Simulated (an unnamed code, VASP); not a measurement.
# Cross-check of GaC between VASP and the unnamed code, part 2 of 2

One calculation is typed for both programs; each brings its own data sets. How far apart do they land? The cell is generated by rule, not measured, and may not be a known phase. The cell is taken from a series of runs on this material, whose earlier steps may have relaxed, scaled, displaced or heated it; both programs get it as it stands.

VASP 6.6.1 and the unnamed code.

So far: The starting structure; VASP: zone-centre phonons, PBEsol.

The structure was built from a prototype and need not be the compound's stable phase.

**3. The unnamed code: zone-centre phonons, PBEsol**

Level of this step: the unnamed code beside VASP: Kohn-Sham DFT, plane waves, PBEsol (unnamed code).

The unnamed code runs on its default PAW (the set named soft_2) files.

The same cell, functional, mesh and smearing now go to the unnamed code, which takes its cutoff from its data sets.

Input file input.yaml:

```yaml
crystal:
  lattice:
    - [2.7994855434, 0.0, 0.0]
    - [0.0, 2.7994855434, 0.0]
    - [0.0, 0.0, 2.7994855434]
  atoms:
    - { symbol: Ga, position: [0.0, 0.0, 0.0] }
    - { symbol: C, position: [0.5, 0.5, 0.5] }
kpoints:
  mp_grid: { grid: [16, 16, 16] }
hamiltonian:
  xc: pbesol
scf:
  occupations: { method: methfessel_paxton, width: 0.15 }
output:
  eigenvalues: true
phonons:
  method: dfpt
  qmesh: [4, 4, 4]
  temperatures: { t_max: 1000, t_step: 50 }
  qpath:
    path:
      - [[0.0, 0.0, 0.0], [0.0, 0.5, 0.0], [0.5, 0.5, 0.0], [0.0, 0.0, 0.0], [0.5, 0.5, 0.5], [0.0, 0.5, 0.0]]
      - [[0.5, 0.5, 0.5], [0.5, 0.5, 0.0]]
    npoints: 10
```

Launch:

```bash
$ dft run input.yaml --threads 4 --pin off --max-ram 8192MiB --backend cpu --events-out ev --progress --plain --runs-dir out
```

Numbers of over 12 decimals in the logs are rounded to 6 here.

Log:

```text
Engine: dft, aarch64-unknown-linux-gnu
Pseudopotentials: kind: paw
Pseudopotential: Ga, paw, valence charge 13, recommended cutoff 420 eV (normal), Ga.paw
Pseudopotential: C, paw, valence charge 4, recommended cutoff 420 eV (normal), C.paw
Functional definition: PBEsol
  exchange = pbesol_x
  correlation = pbesol_c
Crystal: 2 atoms, lattice volume = 21.940 Å³
Basis set: ecut = 420 eV, 437 PW (Γ), exchange–correlation on 40×40×40 points (8 copies of the dense FFT grid, shifted against one another)
Bands: 13, of which v1, the nominal top of the filled ones, is band 9 counted from 1 (8 counted from 0)
Symmetry: 48 space group operations
k-points: 165 of 4096
Non-local potential: Ga, projectors of the file, l = 0: 2, l = 1: 2, l = 2: 3, l = 3: 1
Non-local potential: C, projectors of the file, l = 0: 2, l = 1: 2, l = 2: 1
PAW form: soft (Blöchl's): semilocal exchange-correlation on the pseudo side does not see the compensation charge
PAW frozen core: Ga, regenerated for the run's functional, and the local potential with it (the file was generated under x = pbe(κ = 0.804, μ = 0.219515), c = pbe(β = 0.066725))
PAW frozen core: C, regenerated for the run's functional, and the local potential with it (the file was generated under x = pbe(κ = 0.804, μ = 0.219515), c = pbe(β = 0.066725))
PAW one-centre angular grid: Ga, 590 points (default); XC on 64 Gauss nodes
PAW one-centre angular grid: C, 110 points (default); XC on 64 Gauss nodes
Initial density: superposition of atomic densities (neutral atoms: chi_scale 0, normalization atom), corrected by the library's trained network
Initial wavefunctions: pseudopotential atomic-orbital guess
Functional: x = pbesol(κ = 0.804, μ = 0.123457), c = pbesol(β = 0.046)
SCF iter   1: F=—  HF=-3986.142495 eV  |F-HF|=—  |Δ(HF+E_count)|=         —  Δρ=1.58e-2  dr2=6.63e-2  ethr=1.77e-3  ⟨swp⟩=4.8  Hψ=10652  notcnv=0
preconditioner: auto → none  [metal: Δε(μ)=0.013 eV  Ē_g=17.482 eV  σ=0.150 eV  W_gap=0.07  n_scr=6 (ndim 8)  ℏωp=32.7 eV  f_vac=0.000  D(μ)=1.09/eV (n_scr^D=6)  sad-step TF]
SCF iter   2: F=—  HF=-3986.134099 eV  |F-HF|=—  |Δ(HF+E_count)|=   8.40e-3  S|Δr|=    0.00e0  Δρ=1.12e-2  dr2=3.53e-2  ethr=3.90e-4  ⟨swp⟩=1.0  Hψ=3467  notcnv=0
SCF iter   3: F=—  HF=-3986.125028 eV  |F-HF|=—  |Δ(HF+E_count)|=   9.07e-3  S|Δr|=    0.00e0  Δρ=1.93e-3  dr2=7.84e-4  ethr=2.07e-4  ⟨swp⟩=1.6  Hψ=2263  notcnv=0
SCF iter   4: F=—  HF=-3986.124788 eV  |F-HF|=—  |Δ(HF+E_count)|=   2.39e-4  S|Δr|=    0.00e0  Δρ=5.21e-4  dr2=2.51e-5  ethr=4.61e-6  ⟨swp⟩=2.0  Hψ=3482  notcnv=0
SCF iter   5: F=—  HF=-3986.124783 eV  |F-HF|=—  |Δ(HF+E_count)|=   5.84e-6  S|Δr|=    0.00e0  Δρ=9.68e-5  dr2=9.70e-7  ethr=1.47e-7  ⟨swp⟩=2.0  Hψ=3443  notcnv=0
SCF iter   6: F=—  HF=-3986.124783 eV  |F-HF|=—  |Δ(HF+E_count)|=   7.80e-7  S|Δr|=    0.00e0  Δρ=1.63e-5  dr2=2.96e-8  ethr=5.71e-9  ⟨swp⟩=2.0  Hψ=2950  notcnv=0
SCF iter   7: F=—  HF=-3986.124783 eV  |F-HF|=—  |Δ(HF+E_count)|=   6.33e-9  S|Δr|=    0.00e0  Δρ=9.48e-7  dr2=7.80e-11  ethr=1.74e-10  ⟨swp⟩=2.1  Hψ=3398  notcnv=0
SCF iter   8: F=-3986.124783 eV  HF=-3986.124783 eV  |F-HF|=0.00e0  |Δ(HF+E_count)|=  3.77e-11  S|Δr|=    0.00e0  Δρ=8.04e-8  dr2=1.22e-12  ethr=1.00e-12  ⟨swp⟩=5.6  Hψ=8386  notcnv=0
SCF 1 converged in 8 iterations: F = -3986.124783 eV  dr2 = 1.22e-12
  greatest PAW one-centre occupation: 0.995 electrons in one spin orbital (limit 2), on the Ga atom at site 0 (counted from 0), in its partial waves of l = 2
phonons: the bands overlap, so this run is a metal and interpolates without the dipole-dipole term. If the crystal is really an insulator or semiconductor, its LO-TO splitting is missing
NSCF: frozen V_eff on 165 k-points
NSCF: frozen V_eff on 405 k-points
DFPT response loops at q = (0, 0, 0) (fractional): preconditioner auto → Kerker (q_TF=auto, 2.615 Å⁻¹) (partly filled bands, converged f_vac=0.000); β = 1.00, the filter's whole step (`scf.mixing.beta` (0.50) is not read by the response loops under this deck's `scf.mixing.preconditioner`; to damp them name `kerker` or `kerker_dos`, under which they read `scf.mixing.beta`, and type it under 1.00, their step now; both keys bind the ground state too); Broyden in place of MSR1
NSCF: frozen V_eff on 2592 k-points
DFPT response loops at q = (0, 0, 0.25) (fractional): mixed as the last ones told, above
NSCF: frozen V_eff on 1458 k-points
DFPT response loops at q = (0, 0, -0.5) (fractional): mixed as the last ones told, above
NSCF: frozen V_eff on 4608 k-points
DFPT response loops at q = (0, 0.25, 0.25) (fractional): mixed as the last ones told, above
NSCF: frozen V_eff on 2592 k-points
DFPT response loops at q = (0, 0.25, -0.5) (fractional): mixed as the last ones told, above
NSCF: frozen V_eff on 1458 k-points
DFPT response loops at q = (0, -0.5, -0.5) (fractional): mixed as the last ones told, above
NSCF: frozen V_eff on 4352 k-points
DFPT response loops at q = (0.25, 0.25, 0.25) (fractional): mixed as the last ones told, above
NSCF: frozen V_eff on 4608 k-points
DFPT response loops at q = (0.25, 0.25, -0.5) (fractional): mixed as the last ones told, above
NSCF: frozen V_eff on 2592 k-points
DFPT response loops at q = (0.25, -0.5, -0.5) (fractional): mixed as the last ones told, above
NSCF: frozen V_eff on 810 k-points
DFPT response loops at q = (-0.5, -0.5, -0.5) (fractional): mixed as the last ones told, above
SCF converged after 8 iterations
Stability not checked: this state was not tested for a lower state beside it, because cold or Methfessel-Paxton smearing, or corrected tetrahedra, fill the levels in a way that the test cannot read (fill_not_monotonic; see scf.lower_state_search)
Free energy (F): -3986.124783 eV
Harris-Foulkes:  -3986.124783 eV  (|F-HF|=0.00e0)
Internal energy: -3986.125206 eV  (E = F + TS)
E sigma→0 (E₀):  -3986.124889 eV
Entropy (-TS):   0.000423 eV (0.211 meV/atom)
Fermi energy:    11.948341 eV
--- Per-component energies (eV) ---
  E_band       = 13.058232
  E_kinetic    = 196.239414
  E_local      = -1725.280587  (includes V_loc(G=0)·N_el)
  E_nonlocal   = 455.817499
  E_hartree    = 810.655633
  E_xc         = -114.554284
  E_vxc        = -115.295020  (∫ρ·V_xc dr)
  E_paw        = -2045.434352  (= ΣΔE_a)
  E_vpaw       = -419.734201  (= ΣTr[D̂ρ^β])
  E_aug_tail   = -0.000138  (compensation charges beyond the density's cutoff)
  E_ewald      = -1564.452469
  E_core_change = 0.884078  (= ΣΔE_core)
  E_smearing   = 0.000423  (= −TS)
  E_closure    = 0.000000  (closes the sum)
  Σ components = -3986.124783   (vs F -3986.124783, Δ=0.00e0)
--- Band table (eV; the first three rows and the last of 165) ---
  k-point 0: bands = [... 5 lower, -2.8290, 11.6506, 11.6506, 11.6506, 12.9917, 20.6652, 20.6652, 25.5587]
  k-point 1: bands = [... 5 lower, -2.8285, 10.9233, 11.7045, 11.7045, 13.4747, 20.7291, 20.8488, 25.4177]
  k-point 2: bands = [... 5 lower, -2.8270, 9.6365, 11.8633, 11.8633, 14.1143, 20.9216, 21.1734, 25.0069]
  k-point 164: bands = [... 5 lower, 4.7704, 9.6592, 9.6592, 9.6592, 12.7990, 12.7990, 12.7990, 13.9396]
--- Phonons (Γ-DFPT): 2 representative perturbations + reference (Σ response iterations 7) ---
  ASR residual: 2.282e-5 → 0.000e0 eV/Å²; symmetrization residual: 2.561e-6 eV/Å²
  ASR residual per site (eV/Å²): 1.03e-6 2.28e-5
  Γ frequencies (cm⁻¹): -160.45 -160.45 -160.45 0.00 0.00 0.00
--- Phonons (arbitrary-q DFPT): 10 irreducible q on the 4×4×4 mesh ---
  q = [0.0000, 0.0000, 0.0000] (star 1, of the zone-centre solve; hermiticity 5.28e-6, symmetrization 2.14e-11): -160.45 -160.45 -160.45 -0.00 0.00 0.00
  q = [0.0000, 0.0000, 0.2500] (star 6, 4 solved perturbations in 4032 linear systems a pass and spin channel, the states on 1296 of 4096 k-point pairs; hermiticity 1.92e-7, symmetrization 3.50e-12): -205.18 -205.18 -185.64 -57.43 -57.43 128.74
  q = [0.0000, 0.0000, -0.5000] (star 3, 4 solved perturbations in 2268 linear systems a pass and spin channel, the states on 729 of 4096 k-point pairs; hermiticity 6.70e-10, symmetrization 3.87e-10): -328.25 -328.25 -76.98 -76.98 174.05 197.69
  q = [0.0000, 0.2500, 0.2500] (star 12, 4 solved perturbations in 7056 linear systems a pass and spin channel, the states on 2304 of 4096 k-point pairs; hermiticity 7.58e-7, symmetrization 2.40e-13): -344.57 -278.82 -212.54 -82.27 112.16 122.99
  q = [0.0000, 0.2500, -0.5000] (star 12, 6 solved perturbations on 1296 of 4096 k-point pairs; hermiticity 3.38e-7, symmetrization 9.49e-10): -419.69 -316.20 -100.95 105.92 180.46 198.95
  q = [0.0000, -0.5000, -0.5000] (star 3, 4 solved perturbations in 2268 linear systems a pass and spin channel, the states on 729 of 4096 k-point pairs; hermiticity 5.26e-7, symmetrization 5.36e-12): -446.11 -115.53 161.59 161.59 171.39 171.39
  q = [0.2500, 0.2500, 0.2500] (star 8, 2 solved perturbations on 2176 of 4096 k-point pairs; hermiticity 1.41e-7, symmetrization 3.34e-13): -363.11 -249.64 -249.64 103.94 106.18 106.18
  q = [0.2500, 0.2500, -0.5000] (star 12, 4 solved perturbations in 7056 linear systems a pass and spin channel, the states on 2304 of 4096 k-point pairs; hermiticity 1.51e-7, symmetrization 4.37e-9): -369.95 -353.76 81.67 94.96 153.06 173.95
  q = [0.2500, -0.5000, -0.5000] (star 6, 4 solved perturbations in 4032 linear systems a pass and spin channel, the states on 1296 of 4096 k-point pairs; hermiticity 1.09e-7, symmetrization 4.66e-10): -542.86 34.93 34.93 76.09 167.67 167.67
  q = [-0.5000, -0.5000, -0.5000] (star 1, 2 solved perturbations on 405 of 4096 k-point pairs; hermiticity 2.47e-11, symmetrization 1.24e-11): -249.62 -249.62 -249.62 164.63 164.63 164.63
  sum rule: each row above includes the acoustic sum rule's correction from the zone centre's row sums; it moved no ω² by more than (0.72 cm⁻¹)²
  mesh force constants: q→R imaginary residual 1.72e-19; ASR residual 2.282e-5 → 0.000e0 eV/Å²; symmetrization residual 2.665e-15 eV/Å²
  interpolated dispersion: 62 rows × 6 modes
  density of states and harmonic sums: on the 24×24×24 q-mesh, interpolated from the force constants of a 4×4×4 supercell (no non-analytic term)
  largest difference from the sums on the solved wave vectors: F 3.00e-2 eV, S 5.43e-5 and C_V 2.41e-5 eV/K
  zero-point energy: 0.020927 eV/cell   skipped modes (ω ≤ 0): 1514, of them read as no rigid motion or as one in doubt: 1511 (3.327e0 modes/cell left out, lowest -549.00 cm⁻¹)   left out of the sums: 5.55e-1 of the cell's modes: C_V's classical limit lies that fraction below 3 k_B per atom; for a crystal, a wire or a layer, F and S can be off by more, and a phonons.interpolated_qmesh denser along its periods is the remedy for the sampling
```

Wall time 3.1 min (4 threads of Arm Neoverse V2, shared host); peak memory 1.9 GiB.

**4. Differences**

Known differences besides the potentials themselves: VASP's run holds the zone centre alone; the cutoff is 420 eV in the unnamed code and 600 eV in VASP; the unnamed code makes its cores anew for this functional, VASP keeps those of its PBE data sets. Total energies have different zeros and are not compared.

Compared:

| quantity | unnamed code | VASP | difference |
| --- | --- | --- | --- |
| optical mode 1 to 3 (imaginary, printed as negative) (cm⁻¹) | -160.4 | -159.1 | -1.4 |

Modes are paired by rising frequency, not by their patterns, so a pair may set unlike modes beside each other; they are those without the splitting of longitudinal modes.

**5. What came out**

| Item | Value |
| --- | --- |
| r.m.s. difference of the optical zone-centre modes, each program's sorted by frequency (zone-centre phonons, PBEsol) | 1.4 cm⁻¹ |

**Reading.** The r.m.s. difference of the optical zone-centre modes, each program's sorted by frequency is 1.4 cm⁻¹ (zone-centre phonons, PBEsol). Such differences can come from data sets, numerical settings and the points named under the comparisons, not from the functional's error against experiment.

[Lines on the potential files, build, host, timing and source positions are cut from VASP's logs without a mark.]

[Logs are printed without paths, hosts, clocks, repeated set-up lines and the standing remarks that a program may print on its own settings, such as how far it seeks lower states.]

[Hosts, paths, dates, database ids (printed as entryN), source tags and the programs' standing remarks are cut or masked in the printed files.]

[VASP runs that did not converge can be left out without a line of their own.]
